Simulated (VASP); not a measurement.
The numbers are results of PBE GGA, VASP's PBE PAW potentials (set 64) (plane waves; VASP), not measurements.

Input for VASP

### KPOINTS
```
K-points
0
G
 1 3 1
```

**INCAR**
```
# general
SYSTEM  = Sb2S3
PREC    = Accurate
ENCUT   = 300
LREAL   = Auto
LASPH   = .TRUE.

# electronic loop
EDIFF   = 1E-6
NELM    = 100   # most electronic steps
ALGO    = Normal
LMAXMIX = 4

# smearing
ISMEAR  = -1
SIGMA   = 0.05

# functional
GGA     = PE

# ions
IBRION  = 2   # conjugate gradients
NSW     = 50   # most ionic steps
ISIF    = 2
EDIFFG  = -0.1

# output
LWAVE   = .FALSE.
LCHARG  = .FALSE.
```

File POSCAR:
```
Sb2S3
1.0
 12.0137020000   0.0000000000   0.0000000000
  0.0000000000   3.9143200000   0.0000000000
  0.0000000000   0.0000000000  11.5728850000
Sb S
8 12
direct
  0.8584270000   0.7542110000   0.4655390000
  0.1404670000   0.2603930000   0.5324370000
  0.6438280000   0.2486750000   0.9629790000
  0.3582780000   0.7500470000   0.0352940000
  0.9686390000   0.2520340000   0.1750230000
  0.0329600000   0.7397660000   0.8241180000
  0.5315250000   0.7497070000   0.6735230000
  0.4675580000   0.2458910000   0.3258440000
  0.8759840000   0.7486370000   0.0600890000
  0.1244810000   0.2424140000   0.9376790000
  0.6254840000   0.2488240000   0.5652690000
  0.3741020000   0.7485690000   0.4390360000
  0.0488910000   0.7569060000   0.3809500000
  0.9516670000   0.2552640000   0.6220290000
  0.4510270000   0.2447150000   0.8786190000
  0.5510860000   0.7540430000   0.1203250000
  0.3009990000   0.2513790000   0.1880670000
  0.6984800000   0.7493450000   0.8126170000
  0.1955830000   0.7506410000   0.6879520000
  0.8005320000   0.2485400000   0.3126100000
```

POTCAR, in this order: Sb S (PBE.64 set). Program: vasp_std.

The run wrote:

**OUTCAR**
```
 ion  position               nearest neighbor table
   1  0.858  0.754  0.466-  13 2.49  20 2.71  20 2.74  14 2.89  14 2.90
   2  0.140  0.260  0.532-  14 2.49  19 2.71  19 2.77  13 2.84  13 2.86
   3  0.644  0.249  0.963-  15 2.51  18 2.70  18 2.70  16 2.88  16 2.91
   4  0.358  0.750  0.035-  16 2.52  17 2.72  17 2.73  15 2.88  15 2.91
   5  0.969  0.252  0.175-  20 2.57   9 2.61   9 2.63  13 3.22  13 3.24
   6  0.033  0.740  0.824-  19 2.51  10 2.59  10 2.61  14 3.17  14 3.24
   7  0.532  0.750  0.674-  18 2.57  11 2.58  11 2.59  15 3.21  15 3.24
   8  0.468  0.246  0.326-  17 2.56  12 2.60  12 2.62  16 3.22  16 3.26
   9  0.876  0.749  0.060-   5 2.61   5 2.63
  10  0.124  0.242  0.938-   6 2.59   6 2.61
  11  0.625  0.249  0.565-   7 2.58   7 2.59
  12  0.374  0.749  0.439-   8 2.60   8 2.62
  13  0.049  0.757  0.381-   1 2.49   2 2.84   2 2.86   5 3.22   5 3.24
  14  0.952  0.255  0.622-   2 2.49   1 2.89   1 2.90   6 3.17   6 3.24
  15  0.451  0.245  0.879-   3 2.51   4 2.88   4 2.91   7 3.21   7 3.24
  16  0.551  0.754  0.120-   4 2.52   3 2.88   3 2.91   8 3.22   8 3.26
  17  0.301  0.251  0.188-   8 2.56   4 2.72   4 2.73
  18  0.698  0.749  0.813-   7 2.57   3 2.70   3 2.70
  19  0.196  0.751  0.688-   6 2.51   2 2.71   2 2.77
  20  0.801  0.249  0.313-   5 2.57   1 2.71   1 2.74
  LATTYP: Found a simple orthorhombic cell.
 ALAT       =     3.9143200000
 B/A-ratio  =     2.9565505631
 C/A-ratio  =     3.0691670584
 Subroutine PRICEL returns:
 Original cell was already a primitive cell.
 Subroutine GETGRP returns: Found  1 space group operations
The static configuration has the point symmetry C_1 .
The dynamic configuration has the point symmetry C_1 .
 Subroutine INISYM returns: Found  1 space group operations
 Subroutine IBZKPT returns following result:
 Found      2 irreducible k-points:

 Following reciprocal coordinates:
            Coordinates               Weight
  0.000000  0.000000  0.000000      1.000000
  0.000000  0.333333  0.000000      2.000000
   k-points           NKPTS =      2   k-points in BZ     NKDIM =      2   number of bands    NBANDS=     67
   number of dos      NEDOS =    301   number of ions     NIONS =     20
...
```

**OSZICAR**
```
       N       E                     dE             d eps       ncg     rms          rms(c)
DAV:   1     0.530451644162E+03    0.53045E+03   -0.31239E+04   268   0.889E+02
DAV:   2    -0.279184667854E+02   -0.55837E+03   -0.54135E+03   325   0.201E+02
DAV:   3    -0.899880025699E+02   -0.62070E+02   -0.61156E+02   317   0.705E+01
DAV:   4    -0.921385263587E+02   -0.21505E+01   -0.21274E+01   344   0.140E+01
DAV:   5    -0.922213807061E+02   -0.82854E-01   -0.82695E-01   320   0.263E+00    0.190E+01
DAV:   6    -0.874578089192E+02    0.47636E+01   -0.15323E+01   320   0.958E+00    0.146E+01
DAV:   7    -0.875450748278E+02   -0.87266E-01   -0.27294E+00   352   0.413E+00    0.567E+00
DAV:   8    -0.875353668855E+02    0.97079E-02   -0.21060E-01   368   0.141E+00    0.176E+00
DAV:   9    -0.875384263137E+02   -0.30594E-02   -0.35179E-02   352   0.686E-01    0.404E-01
DAV:  10    -0.875392741984E+02   -0.84788E-03   -0.46618E-03   312   0.222E-01    0.205E-01
DAV:  11    -0.875399734989E+02   -0.69930E-03   -0.85102E-04   344   0.107E-01    0.854E-02
DAV:  12    -0.875401804294E+02   -0.20693E-03   -0.22857E-04   304   0.530E-02    0.322E-02
DAV:  13    -0.875402523646E+02   -0.71935E-04   -0.90216E-05   328   0.303E-02    0.174E-02
DAV:  14    -0.875402588716E+02   -0.65070E-05   -0.10573E-05   312   0.107E-02    0.118E-02
DAV:  15    -0.875402656885E+02   -0.68170E-05   -0.80211E-06   304   0.889E-03    0.514E-03
DAV:  16    -0.875402657736E+02   -0.85060E-07   -0.68571E-07   192   0.292E-03
   1 F= -.87540266E+02 E0= -.87540266E+02  d E =-.875403E+02
       N       E                     dE             d eps       ncg     rms          rms(c)
DAV:   1    -0.876080159867E+02   -0.67750E-01   -0.40966E+00   271   0.589E+00    0.152E+00
DAV:   2    -0.876348609291E+02   -0.26845E-01   -0.34724E-01   328   0.186E+00    0.441E-01
DAV:   3    -0.876337311429E+02    0.11298E-02   -0.13192E-02   360   0.384E-01    0.297E-01
DAV:   4    -0.876332145609E+02    0.51658E-03   -0.20530E-03   320   0.145E-01    0.161E-01
DAV:   5    -0.876331537007E+02    0.60860E-04   -0.68905E-04   328   0.886E-02    0.886E-02
DAV:   6    -0.876331935185E+02   -0.39818E-04   -0.21316E-04   368   0.440E-02    0.676E-02
DAV:   7    -0.876331784300E+02    0.15088E-04   -0.73674E-05   312   0.259E-02    0.483E-02
DAV:   8    -0.876331792272E+02   -0.79716E-06   -0.18753E-05   352   0.122E-02    0.214E-02
DAV:   9    -0.876331778853E+02    0.13419E-05   -0.41688E-06   280   0.676E-03    0.136E-02
DAV:  10    -0.876331782976E+02   -0.41233E-06   -0.18126E-06   200   0.462E-03
   2 F= -.87633178E+02 E0= -.87633178E+02  d E =-.929125E-01
       N       E                     dE             d eps       ncg     rms          rms(c)
DAV:   1    -0.876401748581E+02   -0.69970E-02   -0.14262E+00   271   0.349E+00    0.875E-01
DAV:   2    -0.876497394616E+02   -0.95646E-02   -0.12255E-01   328   0.111E+00    0.282E-01
DAV:   3    -0.876493280223E+02    0.41144E-03   -0.44772E-03   352   0.225E-01    0.190E-01
DAV:   4    -0.876491495515E+02    0.17847E-03   -0.74993E-04   328   0.867E-02    0.103E-01
DAV:   5    -0.876491380180E+02    0.11533E-04   -0.25102E-04   320   0.543E-02    0.557E-02
DAV:   6    -0.876491557932E+02   -0.17775E-04   -0.77545E-05   360   0.262E-02    0.429E-02
DAV:   7    -0.876491488874E+02    0.69058E-05   -0.26184E-05   312   0.155E-02    0.293E-02
DAV:   8    -0.876491489484E+02   -0.60978E-07   -0.80788E-06   320   0.807E-03
   3 F= -.87649149E+02 E0= -.87649149E+02  d E =-.108883E+00
       N       E                     dE             d eps       ncg     rms          rms(c)
DAV:   1    -0.876551421378E+02   -0.59933E-02   -0.35528E-01   268   0.179E+00    0.431E-01
DAV:   2    -0.876576410148E+02   -0.24989E-02   -0.31873E-02   336   0.560E-01    0.177E-01
DAV:   3    -0.876575572018E+02    0.83813E-04   -0.11078E-03   336   0.113E-01    0.117E-01
DAV:   4    -0.876575081592E+02    0.49043E-04   -0.19424E-04   336   0.449E-02    0.636E-02
DAV:   5    -0.876575010007E+02    0.71585E-05   -0.58022E-05   312   0.261E-02    0.356E-02
DAV:   6    -0.876575061119E+02   -0.51112E-05   -0.34199E-05   344   0.173E-02    0.239E-02
DAV:   7    -0.876575045112E+02    0.16008E-05   -0.91096E-06   312   0.975E-03    0.170E-02
DAV:   8    -0.876575043428E+02    0.16842E-06   -0.20874E-06   200   0.446E-03
   4 F= -.87657504E+02 E0= -.87657504E+02  d E =-.835539E-02
```

### OUTCAR
```
------------------------ aborting loop because EDIFF is reached ----------------------------------------
  FORCE on cell =-STRESS in cart. coord.  units (eV):
  Direction    XX          YY          ZZ          XY          YZ          ZX
  --------------------------------------------------------------------------------------
  Total       -0.4892691     -2.3973669     -4.8982922     -0.0583083     -0.0650712      0.2058975
  in kB       -1.4404014     -7.0578149    -14.4205044     -0.1716590     -0.1915686      0.6061594
  external PRESSURE =      -7.6395736 kB  Pullay stress =       0.0000000 kB
  volume of cell :      544.22
      direct lattice vectors                 reciprocal lattice vectors
    12.013702000  0.000000000  0.000000000     0.083238289  0.000000000  0.000000000
     0.000000000  3.914320000  0.000000000     0.000000000  0.255472215  0.000000000
     0.000000000  0.000000000 11.572885000     0.000000000  0.000000000  0.086408877
  FREE ENERGIE OF THE ION-ELECTRON SYSTEM (eV)
  ---------------------------------------------------
  free  energy   TOTEN  =       -87.6575043428 eV

  energy  without entropy=      -87.6575039335  energy(sigma->0) =      -87.65750414

 reached required accuracy - stopping structural energy minimisation
```
(Selected blocks of OUTCAR.)

File CONTCAR:
```
Sb2S3
   1.00000000000000
    12.0137020000000003    0.0000000000000000    0.0000000000000000
     0.0000000000000000    3.9143200000000000    0.0000000000000000
     0.0000000000000000    0.0000000000000000   11.5728849999999994
  Sb              S
     8    12
Direct
     0.8593186729215491    0.7539167829288053    0.4646523569784733
     0.1397652078010568    0.2600968293558737    0.5349917683332704
     0.6411960203434841    0.2483347201371726    0.9627658156532625
     0.3608224176118406    0.7505610097824175    0.0362833857350318
     0.9644541374082077    0.2508382719721951    0.1729860636077321
     0.0350947480174295    0.7413601619792910    0.8262133167595952
     0.5344448136313098    0.7494808608433109    0.6734277253403881
     0.4640539679125169    0.2469876626329637    0.3268703935792291
     0.8774818282884398    0.7497479182624228    0.0631368399169503
     0.1232960697355377    0.2429369884055625    0.9359672544165389
     0.6243609281350465    0.2489672303584604    0.5657161792202905
     0.3760107502189200    0.7479562696766090    0.4368997920995173
     0.0483050826280132    0.7546578912285894    0.3802361413269794
     0.9512421648658806    0.2538139871602166    0.6210432315330905
     0.4519460850582927    0.2468142365571037    0.8791668326327391
     0.5494297660439311    0.7521920823808624    0.1204392150388433
     0.3029572885810856    0.2501733708330132    0.1869759244365052
     0.6968974430563268    0.7494982103453051    0.8128886932523197
     0.1959791433367382    0.7513475793864581    0.6856113041284729
     0.8029414644043985    0.2503189357733717    0.3137267660107796
```

File OUTCAR:
```
 val. band max:        3.8907129691   @ k =   0.0000   0.0000   0.0000

 cond. band min:       5.4091461779   @ k =   0.0000   0.0000   0.0000


 Fermi energy:         4.6635124754

 k-point     1 :       0.0000    0.0000    0.0000
  band No.  band energies     occupation
      1      -9.8275      2.00000
      2      -9.6868      2.00000
      3      -9.2452      2.00000
      4      -9.1579      2.00000
      5      -8.9459      2.00000
      6      -8.8314      2.00000
      7      -8.2065      2.00000
      8      -8.0005      2.00000
      9      -7.9468      2.00000
     10      -7.7899      2.00000
     11      -7.7016      2.00000
     12      -7.6533      2.00000
     13      -4.7014      2.00000
     14      -4.5146      2.00000
     15      -4.2618      2.00000
     16      -3.8949      2.00000
     17      -3.6147      2.00000
     18      -3.5824      2.00000
     19      -2.5789      2.00000
     20      -2.2412      2.00000
     21      -0.2950      2.00000
     22      -0.1543      2.00000
     23       0.1309      2.00000
     24       0.3038      2.00000
     25       0.5783      2.00000
     26       0.7374      2.00000
     27       0.7778      2.00000
     28       0.8545      2.00000
     29       0.9325      2.00000
     30       1.2284      2.00000
     31       1.2516      2.00000
     32       1.3352      2.00000
     33       1.4138      2.00000
     34       1.5882      2.00000
     35       1.6225      2.00000
     36       1.8808      2.00000
     37       1.8953      2.00000
     38       2.0417      2.00000
     39       2.0856      2.00000
     40       2.2832      2.00000
     41       2.3256      2.00000
     42       2.6975      2.00000
     43       2.8252      2.00000
     44       2.8350      2.00000
     45       2.9160      2.00000
     46       2.9399      2.00000
     47       3.0218      2.00000
     48       3.0892      2.00000
     49       3.1493      2.00000
     50       3.2265      2.00000
     51       3.5356      2.00000
...
```

Unless said otherwise, spin-orbit coupling is left out, though it shifts the bands of the heavy elements here.

The structure comes from a computed database's Sb2S3 entry, a phase known from measurement. In the starting cell atoms are displaced from their ideal sites. This run relaxes the ions in a fixed cell. The k-mesh is coarse (spacing up to 0.54 per Å, 2π included), so the numbers may not be converged in it. The run is one of a series of settings (EDIFFG = -0.1, IBRION = 2, NSW = 50 against the base run), some of them coarse on purpose.
